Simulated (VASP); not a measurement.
Computed with PBE GGA, VASP's PBE PAW potentials (set 64) (plane waves; VASP).

VASP input:

INCAR:
```
ALGO = Fast
EDIFF = 1E-6
ENCUT = 400
GGA = PE
ISMEAR = 0
ISPIN = 2
ISYM = 0
LASPH = .True.
LCHARG = .False.
LHYPERFINE = .True.
LMAXMIX = 4
LORBIT = 11
LREAL = Auto
LWAVE = .False.
MAGMOM = 71*0.0282
NELECT = 288.0
NELM = 100
NELMIN = 4
NUPDOWN = 2
PREC = Normal
SIGMA = 0.05
SYSTEM = Ga35N35O
```

**KPOINTS**
```
Automatic mesh
0
Gamma
1 1 1
0 0 0
```

POSCAR:
```
Ga35N35O
1
    4.8683178927    -8.4321738171     0.0000000000
    4.8683178927     8.4321738171     0.0000000000
    0.0000000000     0.0000000000    10.5562839806
Ga N O
35 35 1
Direct
  0.2220970882   0.1112547355   0.2503009315
  0.1107846512   0.2220352694   0.9999213451
  0.2275454057   0.1134481792   0.7488786010
  0.1149579167   0.2234819351   0.5025787831
  0.2217115906   0.4440190256   0.2503476184
  0.1111618414   0.5557365171   0.0001921402
  0.2228784738   0.4443262489   0.7503636163
  0.1110992818   0.5555525014   0.5006876414
  0.2222779179   0.7781899810   0.2506822531
  0.1109000263   0.8888121520   0.0001520179
  0.2225061224   0.7783285682   0.7503106071
  0.1131654347   0.8908701727   0.5016058620
  0.5554827672   0.1112891765   0.2503665263
  0.4443494604   0.2222577183   0.9967352379
  0.5526153012   0.1134562818   0.7489599665
  0.5557263511   0.4449741405   0.2470151121
  0.4449245708   0.5562263901   0.0009015776
  0.5525843910   0.4384721418   0.7497922503
  0.4438167997   0.5574001431   0.5015141435
  0.5552543557   0.7788828077   0.2518413207
  0.4445711644   0.8888884968   0.0001519478
  0.5557510111   0.7779232562   0.7503372268
  0.4441663915   0.8909620613   0.5016140914
  0.8893607287   0.1123029096   0.2516439348
  0.7777677023   0.2220111197   0.0002140182
  0.8891142594   0.1115469570   0.7504313961
  0.7750288204   0.2234684059   0.5025901180
  0.8888180788   0.4440950760   0.2504163496
  0.7780034505   0.5561484480   0.0008308631
  0.8882254410   0.4442391671   0.7504194767
  0.7802728359   0.5574832611   0.5017544351
  0.8899581815   0.7787774809   0.2518337703
  0.7778352672   0.8890271260   0.0008362864
  0.8888327129   0.7779679150   0.7503378145
  0.7782609528   0.8899441652   0.5000548383
  0.2003384651   0.1004684535   0.4318782523
  0.1105684806   0.2232865726   0.1875863739
  0.2197009182   0.1098434734   0.9403491770
  0.1111162105   0.2225435036   0.6900707158
  0.2235922875   0.4449558949   0.4387521986
  0.1110610996   0.5556244603   0.1888036020
  0.2226920723   0.4451255669   0.9386149142
  0.1110473074   0.5553310790   0.6889495497
  0.2217738117   0.7771366833   0.4391334281
  0.1107330731   0.8876351841   0.1877199380
  0.2219780475   0.7773781445   0.9384324031
  0.1105082195   0.8882509794   0.6895756090
  0.5664753781   0.1005683527   0.4320347741
  0.4447774975   0.2232601079   0.1884201644
  0.5567193793   0.1099312106   0.9404538766
  0.4444537210   0.2222622222   0.7027659586
  0.4440613292   0.5563434602   0.1896476365
  0.5570278968   0.4474035826   0.9410855724
  0.4453841026   0.5554772737   0.6882055693
  0.5552164870   0.7774076800   0.4399556534
  0.4433315864   0.8877655091   0.1877683085
  0.5559204297   0.7778085996   0.9387644053
  0.4443911053   0.8882651351   0.6896656736
  0.8897384789   0.1129441090   0.4399324124
  0.7790925669   0.2233083453   0.1877918783
  0.8886431369   0.1107575741   0.9386640097
  0.7781016727   0.2225043362   0.6900702010
  0.8880188096   0.4449597045   0.4388146712
  0.7787385298   0.5562644288   0.1895861655
  0.8891229081   0.4450009193   0.9386610686
  0.7768421153   0.5554638965   0.6883754733
  0.8887056583   0.7773386497   0.4399492645
  0.7778663655   0.8892837457   0.1896244749
  0.8885468938   0.7778244977   0.9387345847
  0.7779778783   0.8893018629   0.6886498849
  0.5696363337   0.4725378695   0.4298220376
```

POTCAR, in this order: Ga N O (PBE.64 set). Program: vasp_gam. Read from the step before: WAVECAR.

At this cut-off the stress carries a Pulay error, which pulls relaxed volumes low. The cell is charged, with a uniform compensating background. NUPDOWN holds the moment at 2 μB, a triplet. At this charge the defect's acceptor levels can all be filled in a closed-shell singlet, so the triplet is an excited state, not the ground state.  The supercell is sampled at Γ alone, which is coarse: total energies, pressure and levels can be off, energies of defects by several tenths of an eV.

**Question.** Predict the energy per atom (σ→0) and pressure.

**Answer.** 
```yaml
energy per atom (σ→0): -5.878 eV/atom
pressure: 2.08 GPa
```

### OSZICAR
```
...
DAV:   1    -0.417324107035E+03   -0.41732E+03   -0.96943E-03  1096   0.115E-01    0.375E-01
RMM:   2    -0.417323685838E+03    0.42120E-03   -0.16077E-02   821   0.157E-01    0.587E-01
RMM:   3    -0.417323271791E+03    0.41405E-03   -0.37423E-03   737   0.107E-01    0.230E-01
RMM:   4    -0.417323003179E+03    0.26861E-03   -0.13482E-03   779   0.507E-02    0.201E-02
RMM:   5    -0.417323081988E+03   -0.78809E-04   -0.29383E-04   882   0.274E-02    0.228E-02
RMM:   6    -0.417323081567E+03    0.42141E-06   -0.19600E-05   795   0.801E-03    0.131E-02
RMM:   7    -0.417323081963E+03   -0.39659E-06   -0.45436E-06   652   0.345E-03
   1 F= -.41732308E+03 E0= -.41732298E+03  d E =-.203872E-03  mag=     2.0000
```

The cell is a supercell with a defect, built from GaN (wurtzite): O_N-vac_Ga, charge -2.
